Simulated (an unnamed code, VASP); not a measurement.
# SnCl (honeycomb Sn sheet capped with Cl on both sides): VASP beside the unnamed code, part 2 of 2

One calculation is typed for both programs; each brings its own data sets. How far apart do they land? Of the first pair: The structure shown is the start of the unnamed-code relaxation below; VASP solves that cell, so the two are compared at the walk's first step.

VASP 6.6.1 and the unnamed code.

So far. Step 4 (Differences): The forces differ by 5.5 meV/Å r.m.s., which is 2.6 % of the r.m.s. force of 0.216 eV/Å (both taken over all components). Where the cell holds vacuum, a pressure given here is an average over it and none of the material. Step 5 (unnamed code: relaxation, PBE): This is the run of step 2 again, met here at its other cell.

## 7. Comparison

What differs besides the data sets and the points named for the pairs above, as far as they apply: the cutoff is 420 eV in the unnamed code and 500 eV in VASP; the unnamed code's pressure holds a Pulay correction, VASP's none. Total energies have different zeros and are not compared.

Both answers:

| quantity | unnamed code | VASP | difference |
| --- | --- | --- | --- |
| pressure (GPa) | -0.04 | -0.08 | +0.03 |

The largest component of a force difference here is 15 meV/Å. Where the cell holds vacuum, a pressure given here is an average over it and none of the material.

## 8. The unnamed code: relaxation, PBE

This run makes the geometry at which the two programs are then compared.

The structure compared here is the end of the unnamed-code relaxation.

input.yaml reads:

```yaml
crystal:
  lattice:
    - [5.0021599125, 0.0, 0.0]
    - [-2.5010799563, 4.331997558, 0.0]
    - [0.0, 0.0, 18.32]
  atoms:
    - { symbol: Sn, position: [0.3333333333, 0.6666666667, 0.5172505304] }
    - { symbol: Sn, position: [0.6666666667, 0.3333333333, 0.4827494696] }
    - { symbol: Cl, position: [0.3333333333, 0.6666666667, 0.6472644041] }
    - { symbol: Cl, position: [0.6666666667, 0.3333333333, 0.3527355959] }
kpoints:
  mp_grid: { grid: [6, 6, 1] }
scf:
  occupations: { method: fermi_dirac, width: 0.05 }
  max_iter: 100
hamiltonian:
  xc: pbe
relax:
  adjacent_minimum: "off"
  f_tol: 0.01
  max_steps: 60
  cell: { fix: [c, alpha, beta] }
```

Run with:

```
$ dft run input.yaml --threads 4 --pin off --max-ram 10240MiB --backend cpu --events-out ev --progress --plain --runs-dir out
```

Numbers of over 12 decimals in the logs are rounded to 6 here.

The log of the run:

```text
[...]
Crystal: 4 atoms, lattice volume = 396.982 Å³
Basis set: ecut = 420 eV, 7759 PW (Γ), exchange–correlation on 72×72×250 points (8 copies of the dense FFT grid, shifted against one another)
Bands: 26, of which v1, the nominal top of the filled ones, is band 21 counted from 1 (20 counted from 0)
Symmetry: 12 space group operations
[...]
k-points: 7 of 36
[...]
--- Relaxed structure (4 steps of the walk, 4 accepted, 1 SCFs on fresh bases) ---
[...]
cell:  # Å, volume = 389.1555 Å³
    - [4.952603, 2.8581467837318693e-11, 0]
    - [-2.476302, 4.289080, 0]
    - [0, 0, 18.32]
  atoms:
    - { symbol: Sn, position: [0.333333, 0.666667, 0.518003] }
    - { symbol: Sn, position: [0.666667, 0.333333, 0.481997] }
    - { symbol: Cl, position: [0.333333, 0.666667, 0.647763] }
    - { symbol: Cl, position: [0.666667, 0.333333, 0.352237] }
[key lines of the parts left out:]
SCF converged after 4 iterations
Free energy (F): -14209.775364 eV
Fermi energy:    -2.816352 eV
P = ⅓ Tr σ = -0.0026 GPa (-0.026 kbar)
```

It took 4.5 s on 4 threads of Arm Neoverse V2, shared host; peak memory 0.67 GiB.

## 9. VASP: single point, PBE, cell relaxed in part, pair 3

The same cell, functional, mesh and smearing now go to VASP, with its own data sets.

INCAR reads:

```
SYSTEM = SnCl
PREC = Accurate
ENCUT = 500
EDIFF = 1E-06
NELM = 120
ISMEAR = -1
SIGMA = 0.05
LREAL = .FALSE.
ALGO = Normal
GGA = PE
NBANDS = 27
LORBIT = 11
LWAVE = .FALSE.
LCHARG = .FALSE.
ISIF = 2
LASPH = .TRUE.
GGA_COMPAT = .FALSE.
```

POSCAR reads:

```
SnCl
1.0
    4.9526033823      0.0000000000      0.0000000000
   -2.4763016911      4.2890803439      0.0000000000
    0.0000000000      0.0000000000     18.3200000000
Sn Cl
2 2
Direct
    0.3333333333      0.6666666667      0.5180032775
    0.6666666666      0.3333333334      0.4819967225
    0.3333333333      0.6666666667      0.6477627444
    0.6666666666      0.3333333334      0.3522372556
```

KPOINTS reads:

```
Automatic mesh
0
Gamma
6 6 1
0 0 0
```

The projector-augmented-wave data sets are Sn_d and Cl (PBE family, release 64).

Run with:

```
$ mpirun -np 1 vasp_std
```

The log of the run:

```text
[... set-up lines as in an earlier step ...]
 entering main loop
       N       E                     dE             d eps       ncg     rms          rms(c)
DAV:   1     0.343251953824E+03    0.34325E+03   -0.18189E+04   434   0.128E+03
DAV:   2     0.347518489827E+02   -0.30850E+03   -0.30369E+03   460   0.291E+02
DAV:   3    -0.127008521297E+02   -0.47453E+02   -0.47130E+02   465   0.130E+02
DAV:   4    -0.143242954215E+02   -0.16234E+01   -0.16193E+01   451   0.306E+01
[...]
DAV:  17    -0.137100361659E+02   -0.13223E-04   -0.27783E-06   408   0.684E-03    0.115E-03
DAV:  18    -0.137100383024E+02   -0.21365E-05   -0.52186E-07   371   0.338E-03    0.848E-04
DAV:  19    -0.137100382788E+02    0.23620E-07   -0.18951E-07   344   0.192E-03
   1 F= -.13710038E+02 E0= -.13707808E+02  d E =-.446050E-02
```

Parts of OUTCAR (step 9):

```text
  Total       -0.0667769     -0.0667769     -0.1256538     -0.0000000      0.0000000      0.0000000
  in kB       -0.2749248     -0.2749248     -0.5173243     -0.0000000      0.0000000      0.0000000
  external PRESSURE =      -0.3557246 kB  Pullay stress =       0.0000000 kB

 POSITION                                       TOTAL-FORCE (eV/Angst)
 -----------------------------------------------------------------------------------
     -0.00000      2.85939      9.48982         0.000000      0.000000      0.012727
      2.47630      1.42969      8.83018        -0.000000      0.000000     -0.012727
     -0.00000      2.85939     11.86701         0.000000      0.000000     -0.015031
      2.47630      1.42969      6.45299        -0.000000     -0.000000      0.015031
 -----------------------------------------------------------------------------------
    total drift:                                0.000001     -0.000001     -0.000000

  FREE ENERGIE OF THE ION-ELECTRON SYSTEM (eV)
  ---------------------------------------------------
  free  energy   TOTEN  =       -13.7100382788 eV

  energy  without entropy=      -13.7055777777  energy(sigma->0) =      -13.70780803

[... 3 further parts left out ...]
[key lines of the parts left out:]
E-fermi :  -3.3477
```

## 10. Comparison

Compared:

| quantity | unnamed code | VASP | difference |
| --- | --- | --- | --- |
| pressure (GPa) | 0.00 | -0.04 | +0.03 |

The largest component of a force difference here is 16 meV/Å. Where the cell holds vacuum, a pressure given here is an average over it and none of the material.

## 11. Summary of results

```
r.m.s. force difference (single point, PBE, start cell, pair 1)           : 2.6 % of the r.m.s. force
difference in pressure (single point, PBE, cell relaxed in part, pair 2)  : 0.032 GPa
r.m.s. force difference (single point, PBE, cell relaxed in part, pair 2) : 7.7 meV/Å
difference in pressure (single point, PBE, cell relaxed in part, pair 3)  : 0.033 GPa
r.m.s. force difference (single point, PBE, cell relaxed in part, pair 3) : 8.6 meV/Å
```

**Reading.** The r.m.s. force difference is 2.6 % of the r.m.s. force (single point, PBE, start cell, pair 1), within the 3 % picked in this series as the mark of a large difference. 1 further pair of this series is not shown here. Such differences can come from data sets, numerical settings and the points named under the comparisons, not from the functional's error against experiment.

[Lines on the potential files, build, host, timing and source positions are cut from VASP's logs without a mark.]

[Logs are printed without paths, hosts, clocks, repeated set-up lines and the standing remarks that a program may print on its own settings, such as how far it seeks lower states.]

[Hosts, paths, dates, database ids (printed as entryN), source tags and the programs' standing remarks are cut or masked in the printed files.]

[VASP runs that did not converge can be left out without a line of their own.]
